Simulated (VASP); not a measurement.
# TaAl3 (P6/mmm) in VASP: further runs

The runs below take TaAl3 through single point, relaxation of cell and atoms, with PBE.

Program: VASP 6.6.1. These are calculated values, not measurements. Logs are shortened: lines on timing, memory, paths and dates and some standing lists are left out, and cuts for length are marked.

### 1 The cell of the first run

It takes space group P6/mmm (No. 191, hexagonal). Conventional cell: a = 4.689 Å, b = 4.689 Å, c = 5.178 Å, α = 90.00°, β = 90.00°, γ = 120.00°. Within 3.4 Å of Ta (site symmetry 6/mmm) lie 8 Al at 2.59 to 2.71 Å. Al (site symmetry 6/mmm) has 2 Ta at 2.59 Å within 3.4 Å. Within 3.6 Å of Al (site symmetry -6m2) lie 3 Ta at 2.71 Å and 3 Al at 2.71 Å.

The cell was generated, and may not be a known phase.

### 2 Single point, PBE

The input, INCAR:

```
ALGO = Normal
EDIFF = 1E-6
ENCUT = 500
GGA = PE
GGA_COMPAT = False
ISIF = 2
ISMEAR = 0
LASPH = True
LCHARG = False
LREAL = False
LWAVE = False
NBANDS = 18
NELM = 120
PREC = Accurate
SIGMA = 0.1
```

The input, KPOINTS:

```
k-points
0
Gamma
  12 12 10
```

The input, POSCAR:

```
TaAl3
1.0
    4.6888927610      0.0000000000      0.0000000000
   -2.3444463805      4.0607002467      0.0000000000
    0.0000000000      0.0000000000      5.1779442873
Ta Al
1 3
Direct
    0.0000000000      0.0000000000      0.0000000000
    0.0000000000      0.0000000000      0.5000000000
    0.3333333333      0.6666666667      0.0000000000
    0.6666666667      0.3333333333      0.0000000000
```

Potentials or basis: VASP PAW PBE potentials, release 64 (Ta_pv, Al).

Command:

```console
> cat potpaw_PBE.64/Ta_pv/POTCAR potpaw_PBE.64/Al/POTCAR > POTCAR
> mpirun -np 1 vasp_std > vasp.out
```

OUTCAR:

```text
EDIFF = 1E-6
   ENCUT = 500
   GGA = PE
   ISIF = 2
   ISMEAR = 0
   LASPH = True
   LREAL = False
   NELM = 120
   PREC = Accurate

 ion  position               nearest neighbor table
   1  0.000  0.000  0.000-   2 2.59   2 2.59   4 2.71   3 2.71   4 2.71   3 2.71   4 2.71   3 2.71

   2  0.000  0.000  0.500-   1 2.59   1 2.59
   3  0.333  0.667  0.000-   1 2.71   4 2.71   4 2.71   1 2.71   1 2.71   4 2.71
   4  0.667  0.333  0.000-   3 2.71   1 2.71   3 2.71   1 2.71   1 2.71   3 2.71

  LATTYP: Found a hexagonal cell.
 ALAT       =     4.6888927610
 C/A-ratio  =     1.1043000024

  Lattice vectors:

 A1 = (   4.6888927610,   0.0000000000,   0.0000000000)
 A2 = (  -2.3444463805,   4.0607002467,   0.0000000000)
 A3 = (   0.0000000000,   0.0000000000,   5.1779442873)

Analysis of symmetry for initial positions (statically):
=====================================================================
 Subroutine PRICEL returns:
 Original cell was already a primitive cell.

 Routine SETGRP: Setting up the symmetry group for a
 hexagonal supercell.

 Subroutine GETGRP returns: Found 24 space group operations
 (whereof 24 operations were pure point group operations)
 out of a pool of 24 trial point group operations.

The static configuration has the point symmetry D_6h.

Analysis of symmetry for dynamics (positions and initial velocities):
=====================================================================
 Subroutine PRICEL returns:
 Original cell was already a primitive cell.

 Routine SETGRP: Setting up the symmetry group for a
 hexagonal supercell.

 Subroutine GETGRP returns: Found 24 space group operations
 (whereof 24 operations were pure point group operations)
 out of a pool of 24 trial point group operations.

The dynamic configuration has the point symmetry D_6h.

 Subroutine INISYM returns: Found 24 space group operations
 (whereof 24 operations are pure point group operations),
 and found     1 'primitive' translations

----------------------------------------------------------------------------------------

                                     Primitive cell

  volume of cell :      98.5890

  direct lattice vectors                    reciprocal lattice vectors
     4.688892761  0.000000000  0.000000000     0.213269966  0.123131472  0.000000000
    -2.344446380  4.060700247  0.000000000     0.000000000  0.246262945  0.000000000
     0.000000000  0.000000000  5.177944287     0.000000000  0.000000000  0.193126837

  length of vectors
     4.688892761  4.688892761  5.177944287     0.246262945  0.246262945  0.193126837

  position of ions in fractional coordinates (direct lattice)
     0.000000000  0.000000000  0.000000000
     0.000000000  0.000000000  0.500000000
     0.333333333  0.666666667  0.000000000
     0.666666667  0.333333333  0.000000000

  ion indices of the primitive-cell ions
   primitive index   ion index
                 1           1
                 2           2
                 3           3
                 4           4

----------------------------------------------------------------------------------------

 KPOINTS: k-points

Automatic generation of k-mesh.
 Grid dimensions read from file:
 generate k-points for:   12   12   10

 Generating k-lattice:

  Cartesian coordinates                     Fractional coordinates (reciprocal lattice)
     0.017772497  0.010260956  0.000000000     0.083333333  0.000000000  0.000000000
     0.000000000  0.020521912  0.000000000     0.000000000  0.083333333  0.000000000
     0.000000000  0.000000000  0.019312684     0.000000000  0.000000000  0.100000000

  Length of vectors
     0.020521912  0.020521912  0.019312684

  Shift w.r.t. Gamma in fractional coordinates (k-lattice)
     0.000000000  0.000000000  0.000000000

 Subroutine IBZKPT returns following result:
 ===========================================

 Found    114 irreducible k-points:

 Following reciprocal coordinates:
            Coordinates               Weight
  0.000000  0.000000  0.000000      1.000000
  0.083333 -0.000000  0.000000      6.000000
  0.166667  0.000000  0.000000      6.000000
  0.250000 -0.000000  0.000000      6.000000
  0.333333  0.000000  0.000000      6.000000
  0.416667  0.000000  0.000000      6.000000
[... 16 lines left out ...]
  0.250000 -0.000000  0.100000     12.000000
  0.333333  0.000000  0.100000     12.000000
 [... further k-points ...]
   k-points           NKPTS =    114   k-points in BZ     NKDIM =    114   number of bands    NBANDS=     18
   number of dos      NEDOS =    301   number of ions     NIONS =      4
   total plane-waves  NPLWV =  51840
   dimension x,y,z NGX =    36 NGY =   36 NGZ =   40
   dimension x,y,z NGXF=    72 NGYF=   72 NGZF=   80
   ions per type =               1   3
   NGX,Y,Z   is equivalent  to a cutoff of  12.76, 12.76, 12.84 a.u.
   NGXF,Y,Z  is equivalent  to a cutoff of  25.53, 25.53, 25.69 a.u.
 SYSTEM =  unknown system
   PREC   = accura    normal or accurate (medium, high low for compatibility)
   ISTART =      0    job   : 0-new  1-cont  2-samecut
   ICHARG =      2    charge: 1-file 2-atom 10-const
   ISPIN  =      1    spin polarized calculation?
   LNONCOLLINEAR =      F non collinear calculations
   LSORBIT =      F    spin-orbit coupling
   LASPH  =      T    aspherical Exc in radial PAW
   ENCUT  =  500.0 eV  36.75 Ry    6.06 a.u.   8.55  8.55  9.44*2*pi/ulx,y,z
   NELM   =    120;   NELMIN=  2; NELMDL= -5     # of ELM steps
   EDIFF  = 0.1E-05   stopping-criterion for ELM
   LREAL  =      F    real-space projection
   EDIFFG = 0.1E-04   stopping-criterion for IOM
   NSW    =      0    number of steps for IOM
   IBRION =     -1    ionic relax: 0-MD 1-quasi-New 2-CG
   NFREE  =      0    steps in history (QN), initial steepest desc. (CG)
   ISIF   =      2    stress and relaxation
   ISYM   =      2    0-nonsym 1-usesym 2-fastsym
   POTIM  = 0.5000    time-step for ionic-motion
   TEBEG  =    0.0;   TEEND  =   0.0 temperature during run
   PSTRESS=    0.0 pullay stress
   NELECT =      20.0000    total number of electrons
   NUPDOWN=      -1.0000    fix difference up-down
   EMIN   =  10.00;   EMAX   =-10.00  energy-range for DOS
   EFERMI =   0.00;   METHOD = LEGACY
   ISMEAR =     0;   SIGMA  =   0.10  broadening in eV -4-tet -1-fermi 0-gaus
   EFERMI_NEDOS =   21; number of points for ismear=-14 and -15
   IALGO  =     38    algorithm
   IMIX   =      4    mixing-type and parameters
     AMIX     =   0.40;   BMIX     =  1.00
     AMIX_MAG =   1.60;   BMIX_MAG =  1.00
  volume/ion in A,a.u.               =      24.65       166.33
  Fermi-wavevector in a.u.,A,eV,Ry     =   0.961927  1.817778 12.589510  0.925303
  Thomas-Fermi vector in A             =   2.091341
   LORBIT       =      0    0 simple, 1 ext, 2 COOP (PROOUT), +10 PAW based schemes
   GGA     = PE    functional components
   LHFCALC =     F    Hartree Fock is set to
   AEXX    =    0.0000 exact exchange contribution
   IVDW    =     0    specifies the selected vdW correction
   LEPSILON=     F    determine dielectric tensor
   LRPA    =     F    only Hartree local field effects (RPA)
 non-spin polarized calculation
 Gauss-broadening in eV      SIGMA  =   0.10
  energy-cutoff  :      500.00
  volume of cell :       98.59
 maximum number of plane-waves:      2557
 NGX is ok and might be reduce to    36
   NGX = 17   NGY = 17   NGZ = 19

 number of electron      19.9999999 magnetization

 Free energy of the ion-electron system (eV)
  ---------------------------------------------------
  ext. energy  EPLUGINS =         0.00000000
  ---------------------------------------------------
  free energy    TOTEN  =       -20.50531518 eV

  energy without entropy =      -20.48498325  energy(sigma->0) =      -20.49514922

 E-fermi :   3.5467     XC(G=0):  -8.9626

 val. band max:        3.5392298037   @ k =   0.3333   0.2500   0.1000
 cond. band min:       3.5560017331   @ k =   0.5000  -0.0000   0.2000
 fundamental gap:      0.0167719293
 Fermi energy:         3.5467001086

 k-point     1 :       0.0000    0.0000    0.0000
  band No.  band energies     occupation
      1     -30.2146      2.00000
      2     -30.2146      2.00000
      3     -30.0221      2.00000
      4      -4.8247      2.00000
      5      -0.5489      2.00000
      6       0.9698      2.00000
[... 10 lines left out ...]
     17       9.0493      0.00000
     18       9.1397      0.00000

 k-point     2 :       0.0833   -0.0000    0.0000
  band No.  band energies     occupation
      1     -30.2150      2.00000
      2     -30.2147      2.00000
      3     -30.0221      2.00000
      4      -4.7516      2.00000
      5      -0.5314      2.00000
      6       0.7922      2.00000
[... 10 lines left out ...]
     17       8.8080      0.00000
     18       9.2300      0.00000

 k-point     3 :       0.1667    0.0000    0.0000
  band No.  band energies     occupation
      1     -30.2164      2.00000
      2     -30.2149      2.00000
      3     -30.0220      2.00000
      4      -4.5346      2.00000
      5      -0.4937      2.00000
      6       0.3611      2.00000
[... 10 lines left out ...]
     17       8.5542      0.00000
     18       8.7215      0.00000

 k-point     4 :       0.2500   -0.0000    0.0000
  band No.  band energies     occupation
      1     -30.2182      2.00000
      2     -30.2153      2.00000
      3     -30.0218      2.00000
      4      -4.1811      2.00000
      5      -0.5326      2.00000
      6      -0.1195      2.00000
[... 375 lines left out ...]
      4      -4.5021      2.00000
      5      -0.5344      2.00000
      6       0.3687      2.00000
[... 10 lines left out ...]
     17       8.3818      0.00000
     18       8.7485      0.00000

 k-point    23 :       0.2500   -0.0000    0.1000
  band No.  band energies     occupation
      1     -30.2182      2.00000
      2     -30.2153      2.00000
      3     -30.0221      2.00000
      4      -4.1476      2.00000
      5      -0.5348      2.00000
      6      -0.1246      2.00000
[... 10 lines left out ...]
     17       7.9215      0.00000
     18       8.8376      0.00000

 k-point    24 :       0.3333    0.0000    0.1000
  band No.  band energies     occupation
      1     -30.2200      2.00000
      2     -30.2157      2.00000
      3     -30.0220      2.00000
      4      -3.6705      2.00000
      5      -0.9714      2.00000
      6      -0.2729      2.00000
[... 10 lines left out ...]
     17       8.0894      0.00000
     18       8.8526      0.00000

 [... further k-points ...]

------------------------ aborting loop because EDIFF is reached ----------------------------------------

  FORCE on cell =-STRESS in cart. coord.  units (eV):
  Direction    XX          YY          ZZ          XY          YZ          ZX
  --------------------------------------------------------------------------------------
  -------------------------------------------------------------------------------------
  Total        0.0006377      0.0006377     -0.0287618      0.0000000     -0.0000000      0.0000000
  in kB        0.0103635      0.0103635     -0.4674097      0.0000000     -0.0000000      0.0000000
  external PRESSURE =      -0.1488943 kB  Pullay stress =       0.0000000 kB

 VOLUME and BASIS-vectors are now :
 -----------------------------------------------------------------------------
  energy-cutoff  :      500.00
  volume of cell :       98.59
      direct lattice vectors                 reciprocal lattice vectors
     4.688892761  0.000000000  0.000000000     0.213269966  0.123131472  0.000000000
    -2.344446380  4.060700247  0.000000000     0.000000000  0.246262945  0.000000000
     0.000000000  0.000000000  5.177944287     0.000000000  0.000000000  0.193126837

 POSITION                                       TOTAL-FORCE (eV/Angst)
 -----------------------------------------------------------------------------------
      0.00000      0.00000      0.00000        -0.000000     -0.000000      0.000000
      0.00000      0.00000      2.58897        -0.000000     -0.000000      0.000000
     -0.00000      2.70713      0.00000         0.000000     -0.000000      0.000000
      2.34445      1.35357      0.00000        -0.000000      0.000000      0.000000
 -----------------------------------------------------------------------------------
    total drift:                                0.000000     -0.000000      0.000000

  FREE ENERGIE OF THE ION-ELECTRON SYSTEM (eV)
  ---------------------------------------------------
  free  energy   TOTEN  =       -20.5053151801 eV

  energy  without entropy=      -20.4849832502  energy(sigma->0) =      -20.49514922
```

Wall time 4 min (1 thread of Intel Xeon 8259CL, shared host); peak memory 0.34 GiB.

Results:

```
Free energy            : -20.5053 eV
Pressure               : 0.0 GPa
Band gap on the k mesh : zero (bands 10 and 11 overlap by 1.26 eV)
```

Caveat: spin-orbit coupling is left out, which moves the levels of the heavy elements.

### 3 Relaxation of cell and atoms, PBE

This run uses another cell than the first one, of 24.84 Å³/atom.

The input, INCAR:

```
  PREC = Accurate
  ENCUT = 500
  EDIFF = 1E-7
  ISMEAR = 0
  SIGMA = 0.1
  LREAL = False
  LASPH = True
  NELM = 120
  ALGO = Normal
  ISIF = 3
  LWAVE = False
  LCHARG = False
  GGA = PE
  IBRION = 2
  NSW = 100
  EDIFFG = -0.01
  GGA_COMPAT = False
  NELMIN = 4
```

The input, KPOINTS:

```
regular mesh
0
Gamma
  12 12 10
```

The input, POSCAR:

```
TaAl3
1.0
    4.6854290145      0.0000000000      0.0000000000
   -2.3427145073      4.0577005542      0.0000000000
    0.0000000000      0.0000000000      5.2253841770
Ta Al
1 3
Direct
    0.0000000000      0.0000000000      0.0000000000
    0.0000000000      0.0000000000      0.5000000000
    0.3333333333      0.6666666667      0.0000000000
    0.6666666667      0.3333333333      0.0000000000
```

Potentials or basis: VASP PAW PBE potentials, release 64 (Ta_pv, Al).

Command:

```console
> cat potpaw_PBE.64/Ta_pv/POTCAR potpaw_PBE.64/Al/POTCAR > POTCAR
> mpirun -np 1 vasp_std > vasp.out
```

It took 10 min on 1 thread of Intel Xeon 8259CL, shared host; peak memory 0.34 GiB.

It converged, with:

- Free energy: -20.5054 eV
- Relaxed volume: 24.62 Å³/atom
- Relaxed cell: a = 4.688 Å, b = 4.688 Å, c = 5.175 Å, α = 90.00°, β = 90.00°, γ = 120.00°
- Space group after relaxing (to 0.1 Å): P6/mmm (No. 191)
- Energy gained by relaxing: 1.0 meV/atom
- Ionic steps: 5
- Pressure after relaxing: 0.1 GPa
- Band gap on the k mesh: zero (bands 10 and 11 overlap by 1.26 eV)

Step by step:
| step | energy change (eV) | largest force (eV/Å) | pressure (GPa) | volume (Å³) |
| --- | --- | --- | --- | --- |
| 1 | 0.0000 | 0.0000 | -0.33 | 99.35 |
| 2 | -0.0040 | 0.0000 | -0.05 | 98.61 |
| 3 | -0.0040 | 0.0000 | -0.08 | 98.67 |
| 4 | -0.0040 | 0.0000 | -0.07 | 98.65 |
| 5 | -0.0040 | 0.0000 | 0.05 | 98.48 |

Final structure:
```
CELL_PARAMETERS angstrom
4.68774 0.00000 0.00000
-2.34387 4.05970 0.00000
0.00000 0.00000 5.17475
ATOMIC_POSITIONS crystal
Ta 0.00000 0.00000 0.00000
Al 0.00000 0.00000 0.50000
Al 0.33333 0.66667 0.00000
Al 0.66667 0.33333 0.00000
```

Levels at points of the mesh, in eV from the Fermi level:
```
           k point  band 7  band 8  band 9  band 10  band 11  band 12  band 13  band 14
(0.00, 0.00, 0.00)   -2.58   -1.54    0.68     0.68     1.27     1.33     1.33     2.81
(0.50, 0.00, 0.00)   -1.43   -1.33   -1.11     0.04     0.31     0.46     1.37     3.47
(0.00, 0.00, 0.50)   -2.52   -1.40   -0.06    -0.06     1.53     2.10     2.35     2.35
(0.50, 0.00, 0.50)   -2.68   -2.06   -1.07    -0.60    -0.58     0.07     2.08     3.55
```

Caveat: spin-orbit coupling is left out, which moves the levels of the heavy elements.
